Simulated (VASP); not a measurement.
Data:

```
SnO2
1.0
    4.77018     0.00000     0.00000
    0.00000     4.77018     0.00000
    0.00000     0.00000     3.21980
Sn O
2 4
Direct
  0.00000   0.00000   0.00000
  0.50000   0.50000   0.50000
  0.30638   0.30638   0.00000
  0.80638   0.19362   0.50000
  0.19362   0.80638   0.50000
  0.69362   0.69362   0.00000
```

Level of theory: PBEsol GGA, VASP's PBE PAW potentials (set 64) (plane waves; VASP). Run with 600 eV cut-off, 8×8×10 Γ-centred mesh, Gaussian smearing of 0.050 eV, potentials Sn_d O.

Unless said otherwise, spin-orbit coupling is left out, though it shifts the bands of the heavy elements here.

Each row applies one change to this cell, which was relaxed at other settings and keeps the small stress of the first row; at a fixed cut-off the stress holds a Pulay part, so it need not integrate to ΔE exactly. Stress is in GPa, positive when the cell is compressed; gaps are those on the k-mesh, and 0.00 means metallic.

```tsv
change	ΔE (meV/atom)	σxx	σyy	σzz	largest shear component, with its sign (GPa)	largest force (eV/Å)	gap (eV)
none	0.0	-0.04	-0.04	-0.35	0.00	0.014	0.88
atom 6 (O) moved by 0.020 Å along x	0.4	-0.11	-0.05	-0.54	0.10	0.305	0.87
atom 6 (O) moved by -0.020 Å along x	0.5	0.04	0.02	-0.14	-0.08	0.326	0.89
atom 6 (O) moved by 0.040 Å along x	1.7	-0.17	-0.03	-0.69	0.23	0.630	0.85
atom 6 (O) moved by -0.040 Å along x	1.8	0.13	0.11	0.11	-0.13	0.634	0.90
atom 6 (O) moved by 0.070 Å along x	5.2	-0.24	0.10	-0.87	0.47	1.130	0.84
atom 6 (O) moved by -0.070 Å along x	5.2	0.28	0.33	0.54	-0.18	1.084	0.91
atom 6 (O) moved by 0.100 Å along x	10.8	-0.27	0.33	-0.97	0.78	1.646	0.82
atom 6 (O) moved by -0.100 Å along x	10.5	0.44	0.63	1.04	-0.17	1.523	0.93
atom 6 (O) moved by 0.140 Å along x	___	___	___	___	___	___	___
atom 6 (O) moved by -0.140 Å along x	20.3	0.68	1.13	1.81	-0.10	2.090	0.94
atom 6 (O) moved by 0.180 Å along x	35.9	-0.22	1.52	-0.92	1.92	3.108	0.78
atom 6 (O) moved by -0.180 Å along x	___	___	___	___	___	___	___
```

Problem. What belongs in the gaps?

Solution. 
- atom 6 (O) moved by -0.180 Å along x, ΔE (meV/atom): 33.0
- atom 6 (O) moved by -0.180 Å along x, σxx: 0.93
- atom 6 (O) moved by -0.180 Å along x, σyy: 1.77
- atom 6 (O) moved by -0.180 Å along x, σzz: 2.70
- atom 6 (O) moved by -0.180 Å along x, largest shear component, with its sign (GPa): 0.03
- atom 6 (O) moved by -0.180 Å along x, largest force (eV/Å): 2.638
- atom 6 (O) moved by -0.180 Å along x, gap (eV): 0.96
- atom 6 (O) moved by 0.140 Å along x, ΔE (meV/atom): 21.5
- atom 6 (O) moved by 0.140 Å along x, σxx: -0.28
- atom 6 (O) moved by 0.140 Å along x, σyy: 0.82
- atom 6 (O) moved by 0.140 Å along x, σzz: -1.01
- atom 6 (O) moved by 0.140 Å along x, largest shear component, with its sign (GPa): 1.29
- atom 6 (O) moved by 0.140 Å along x, largest force (eV/Å): 2.360
- atom 6 (O) moved by 0.140 Å along x, gap (eV): 0.80

Failed runs are left out, and for metals the shear rows, which the mesh's noise covers.

The compound is SnO2 in the rutile structure.
